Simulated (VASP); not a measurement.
A convergence study with VASP on LiCl (rock salt): a few settings are varied, all else stays as given below, so the limit is that of these other settings.

```
LiCl
1.0
    0.00000     2.57000     2.57000
    2.57000     0.00000     2.57000
    2.57000     2.57000     0.00000
Li Cl
1 1
Direct
  0.00000   0.00000   0.00000
  0.50000   0.50000   0.50000
```

All values below come from PBE GGA, VASP's PBE PAW potentials (set 64) (plane waves; VASP). The last row used: 700 eV cut-off, 16×16×16 Γ-centred mesh, second-order Methfessel-Paxton smearing of 0.40 eV, potentials Li_sv Cl.

Gaps are read on the run's mesh, which can miss a band edge.

```csv
setting,E (eV/atom),pressure (GPa),gap on the mesh (eV),irreducible k-points
"ISMEAR = -1, SIGMA = 0.01, 5×5×5 mesh",-3.6917,0.10,6.301,10
"ISMEAR = -1, SIGMA = 0.2, 5×5×5 mesh",-3.6917,0.10,6.301,10
"ISMEAR = 0, SIGMA = 0.01, 5×5×5 mesh",-3.6917,0.10,6.301,10
"ISMEAR = 0, SIGMA = 0.2, 5×5×5 mesh",-3.6917,0.10,6.301,10
"ISMEAR = 1, SIGMA = 0.01, 5×5×5 mesh",-3.6917,0.10,6.301,10
"ISMEAR = 1, SIGMA = 0.2, 5×5×5 mesh",-3.6911,0.08,6.301,10
"ISMEAR = 2, SIGMA = 0.01, 5×5×5 mesh",-3.6917,0.10,6.301,10
"ISMEAR = 2, SIGMA = 0.2, 5×5×5 mesh",-3.6912,0.08,6.301,10
"ISMEAR = -1, SIGMA = 0.05, 10×10×10 mesh",-3.6922,0.08,6.301,47
"ISMEAR = -1, SIGMA = 0.2, 10×10×10 mesh",-3.6922,0.08,6.301,47
"ISMEAR = 0, SIGMA = 0.05, 10×10×10 mesh",-3.6922,0.08,6.301,47
"ISMEAR = 0, SIGMA = 0.2, 10×10×10 mesh",-3.6922,0.08,6.301,47
"ISMEAR = 1, SIGMA = 0.05, 10×10×10 mesh",-3.6922,0.08,6.301,47
"ISMEAR = 1, SIGMA = 0.2, 10×10×10 mesh",-3.6921,0.05,6.301,47
"ISMEAR = 2, SIGMA = 0.05, 10×10×10 mesh",-3.6922,0.08,6.301,47
"ISMEAR = 2, SIGMA = 0.2, 10×10×10 mesh",-3.6921,0.07,6.301,47
"ISMEAR = -1, SIGMA = 0.05, 16×16×16 mesh",-3.6922,0.08,6.298,145
"ISMEAR = -1, SIGMA = 0.4, 16×16×16 mesh",-3.6920,0.08,6.298,145
"ISMEAR = 0, SIGMA = 0.05, 16×16×16 mesh",-3.6922,0.08,6.298,145
"ISMEAR = 0, SIGMA = 0.4, 16×16×16 mesh",-3.6922,0.08,6.298,145
"ISMEAR = 1, SIGMA = 0.05, 16×16×16 mesh",-3.6922,0.08,6.298,145
"ISMEAR = 1, SIGMA = 0.4, 16×16×16 mesh",-3.6909,-0.03,6.300,145
"ISMEAR = 2, SIGMA = 0.05, 16×16×16 mesh",-3.6922,0.08,6.298,145
"ISMEAR = 2, SIGMA = 0.4, 16×16×16 mesh",-3.6913,0.01,6.299,145
```

LiCl is an insulator, so smearing has nothing physical to describe here. The shifts under wide Methfessel-Paxton smearing (ISMEAR = 1 and 2) are numerical artefacts: they arise when the Fermi level, which is arbitrary within the gap, lands close enough to a band edge to give partial occupations. Their size therefore needn't follow the mesh or the width smoothly.

Left out are rungs that failed or repeat a setting and relaxations that didn't move; long series are thinned to 24 rows.

The compound is LiCl in the rock salt structure. The cell was not relaxed at this level.
